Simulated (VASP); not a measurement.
Input:

```
ZnS
1.0
    0.00000     2.72052     2.72052
    2.72052     0.00000     2.72052
    2.72052     2.72052     0.00000
Zn S
1 1
Cartesian
 -0.05000   0.00000   0.00000
  1.36026   1.36026   1.36026
```

These are PBE GGA, VASP's PBE PAW potentials (set 64) (plane waves; VASP) values and carry that method's errors. Numerical set-up: 480 eV cut-off, 8×8×8 Γ-centred mesh, Gaussian smearing of 0.050 eV, potentials Zn S.

### Question
Give the force on each atom (eV/Å).

### Answer

```csv
atom,Fx,Fy,Fz
Zn1,0.271,0.000,0.000
S2,-0.271,0.000,0.000
```

### Question
Give the stress tensor in GPa (positive for a compressed cell).

### Answer

```
 0.24   0.00   0.00
 0.00   0.32  -1.00
 0.00  -1.00   0.32
```
The pressure is its mean diagonal, 0.29 GPa.

The compound is ZnS in the zinc blende structure. This cell was strained or had an atom moved on purpose.
